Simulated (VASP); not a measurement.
Level of theory: r2SCAN meta-GGA, VASP's PBE PAW potentials (set 64) (plane waves; VASP).

VASP input:

**INCAR**
```
SYSTEM = NiO
PREC = Accurate
ENCUT = 520
EDIFF = 1E-7
NELM = 100
ALGO = Normal
LREAL = .FALSE.
LASPH = .TRUE.
ISMEAR = -5
METAGGA = R2SCAN
LMIXTAU = .TRUE.
LMAXMIX = 4
ISPIN = 2
LORBIT = 11
LWAVE = .FALSE.
LCHARG = .FALSE.
NEDOS = 601
ISIF = 2
```

**KPOINTS_OPT**
```
k-points along high-symmetry lines
10
Line-mode
Reciprocal
  0.000000   0.000000   0.000000 ! GAMMA
  0.500000   0.000000   0.500000 ! X

  0.500000   0.000000   0.500000 ! X
  0.625000   0.250000   0.625000 ! U

  0.375000   0.375000   0.750000 ! K
  0.000000   0.000000   0.000000 ! GAMMA

  0.000000   0.000000   0.000000 ! GAMMA
  0.500000   0.500000   0.500000 ! L

  0.500000   0.500000   0.500000 ! L
  0.500000   0.250000   0.750000 ! W

  0.500000   0.250000   0.750000 ! W
  0.500000   0.000000   0.500000 ! X
```

File KPOINTS:
```
K-points
0
G
 12 12 12
```

POSCAR:
```
NiO
1
   -0.0000000000     2.0943750939     2.0943750939
    2.0943750939     0.0000000000     2.0943750939
    2.0943750939     2.0943750939     0.0000000000
Ni O
1 1
Direct
  0.0000000000   0.0000000000   0.0000000000
  0.5000000000   0.5000000000   0.5000000000
```

POTCAR, in this order: Ni O (PBE.64 set). Program: vasp_std. The INCAR's line for the spin-polarised start is left out here.

What VASP printed:

### OSZICAR
```
       N       E                     dE             d eps       ncg     rms          rms(c)
DAV:   1     0.783576985247E+02    0.78358E+02   -0.83963E+03  3872   0.163E+03
DAV:   2    -0.192707319158E+02   -0.97628E+02   -0.86218E+02  4049   0.293E+02
DAV:   3    -0.250689958413E+02   -0.57983E+01   -0.56622E+01  4144   0.810E+01
DAV:   4    -0.251332975568E+02   -0.64302E-01   -0.64242E-01  4192   0.849E+00
DAV:   5    -0.251349012202E+02   -0.16037E-02   -0.16034E-02  4192   0.137E+00    0.153E+01
DAV:   6    -0.202434769510E+02    0.48914E+01   -0.25711E+01  3924   0.104E+02    0.194E+01
DAV:   7    -0.198625622498E+02    0.38091E+00   -0.41386E+00  4377   0.634E+01    0.833E+00
DAV:   8    -0.200969437142E+02   -0.23438E+00   -0.38733E-01  4485   0.979E+00    0.498E+00
DAV:   9    -0.201120171464E+02   -0.15073E-01   -0.47563E-02  5554   0.535E+00    0.812E-01
DAV:  10    -0.201091825979E+02    0.28345E-02   -0.34741E-02  4089   0.321E+00    0.484E-01
DAV:  11    -0.201108122458E+02   -0.16296E-02   -0.72883E-03  4275   0.162E+00    0.132E-01
DAV:  12    -0.201108908331E+02   -0.78587E-04   -0.21381E-04  4462   0.272E-01    0.277E-02
DAV:  13    -0.201109123188E+02   -0.21486E-04   -0.27810E-05  3911   0.735E-02    0.148E-02
DAV:  14    -0.201109137707E+02   -0.14519E-05   -0.37531E-06  3988   0.342E-02    0.340E-03
DAV:  15    -0.201109157686E+02   -0.19979E-05   -0.88613E-07  3909   0.153E-02    0.126E-03
DAV:  16    -0.201109153461E+02    0.42247E-06   -0.40871E-08  2077   0.442E-03    0.521E-04
DAV:  17    -0.201109154936E+02   -0.14745E-06   -0.15229E-08  1897   0.192E-03    0.319E-04
DAV:  18    -0.201109154430E+02    0.50605E-07   -0.45332E-09  1907   0.101E-03
   1 F= -.20110915E+02 E0= -.20110915E+02  d E =0.000000E+00  mag=     2.0000
       N       E                     dE             ncg
```

File OUTCAR:
```
------------------------ aborting loop because EDIFF is reached ----------------------------------------
  FORCE on cell =-STRESS in cart. coord.  units (eV):
  Direction    XX          YY          ZZ          XY          YZ          ZX
  --------------------------------------------------------------------------------------
  Total        0.0066891      0.0066891      0.0066891      0.0000000      0.0000000     -0.0000000
  in kB        0.5832943      0.5832943      0.5832943      0.0000000      0.0000000     -0.0000000
  external PRESSURE =       0.5832943 kB  Pullay stress =       0.0000000 kB
  volume of cell :       18.37
      direct lattice vectors                 reciprocal lattice vectors
     0.000000000  2.094375094  2.094375094    -0.238734695  0.238734695  0.238734695
     2.094375094  0.000000000  2.094375094     0.238734695 -0.238734695  0.238734695
     2.094375094  2.094375094  0.000000000     0.238734695  0.238734695 -0.238734695
 POSITION                                       TOTAL-FORCE (eV/Angst)
 -----------------------------------------------------------------------------------
      0.00000      0.00000      0.00000        -0.000000      0.000000     -0.000000
      2.09438      2.09438      2.09438         0.000000     -0.000000      0.000000
 -----------------------------------------------------------------------------------
    total drift:                                0.000000     -0.000000     -0.000000
  FREE ENERGIE OF THE ION-ELECTRON SYSTEM (eV)
  ---------------------------------------------------
  free  energy   TOTEN  =       -20.1109154430 eV

  energy  without entropy=      -20.1109154430  energy(sigma->0) =      -20.11091544

 total charge

# of ion       s       p       d       tot
------------------------------------------
    1        0.334   0.413   8.167   8.913
    2        1.555   3.491   0.000   5.045
--------------------------------------------------
tot          1.889   3.903   8.167  13.958

 magnetization (x)

# of ion       s       p       d       tot
------------------------------------------
    1        0.011   0.012   1.671   1.694
    2        0.028   0.248   0.000   0.276
--------------------------------------------------
tot          0.039   0.259   1.671   1.969
```
(Selected blocks of OUTCAR.)

The run has a spin-polarised start. With one Ni atom per cell the order is ferromagnetic, whereas real NiO is antiferromagnetic. Other spin orders were not tried in this run.

The structure comes from a computed database's NiO entry (Fm-3m); how it stands against other phases isn't given here. It was relaxed first.
